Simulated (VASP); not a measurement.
Calculation: PBEsol GGA, VASP's PBE PAW potentials (set 64) (plane waves; VASP).

VASP input:

### INCAR
```
SYSTEM = Mg2Sn
PREC = Accurate
ENCUT = 500
EDIFF = 1E-6
NELM = 100
ALGO = Normal
LREAL = .FALSE.
LASPH = .TRUE.
ISMEAR = 1
SIGMA = 0.1
GGA = PS
LMAXMIX = 4
LWAVE = .FALSE.
LCHARG = .FALSE.
IBRION = 2
ISIF = 3
NSW = 40
EDIFFG = -0.02
PSTRESS = 450
```

**KPOINTS**
```
Automatic mesh
0
Gamma
9 9 9
0 0 0
```

POSCAR:
```
Mg2Sn
1
   -0.0000000000     2.9265899090     2.9265899090
    2.9265899090     0.0000000000     2.9265899090
    2.9265899090     2.9265899090     0.0000000000
Mg Sn
2 1
Direct
  0.2500000000   0.2500000000   0.2500000000
  0.7500000000   0.7500000000   0.7500000000
  1.0000000000   0.0000000000   1.0000000000
```

POTCAR, in this order: Mg Sn_d (PBE.64 set). Program: vasp_std.

Unless said otherwise, spin-orbit coupling is left out, though it shifts the bands of the heavy elements here.

Question: Predict the energy per atom (σ→0), band gap (on the k-mesh).

Answer: 
* **energy per atom (σ→0)**: -1.917 eV/atom
* **band gap (on the k-mesh)**: none (metal, semimetal or under 0.01 eV)

**OSZICAR**
```
...
DAV:   6    -0.586730064462E+01    0.27669E+00   -0.14525E-01  1035   0.262E+00    0.272E+00
DAV:   7    -0.575160711733E+01    0.11569E+00   -0.18915E-01  1043   0.412E+00    0.337E-01
DAV:   8    -0.575126044004E+01    0.34668E-03   -0.75050E-03  1070   0.847E-01    0.129E-01
DAV:   9    -0.575119632498E+01    0.64115E-04   -0.24034E-04  1192   0.150E-01    0.298E-02
DAV:  10    -0.575118430606E+01    0.12019E-04   -0.24416E-05  1110   0.812E-02    0.378E-03
DAV:  11    -0.575118298785E+01    0.13182E-05   -0.80651E-07   791   0.108E-02    0.215E-03
DAV:  12    -0.575118245739E+01    0.53046E-06   -0.21537E-07   565   0.573E-03
   1 F= 0.83293001E+01 E0= 0.83294964E+01  d E =0.832930E+01
```

The compound is Mg2Sn, held by symmetry in the antifluorite structure, which the real material leaves at much lower pressure. It was relaxed first under an external pressure of 45 GPa.
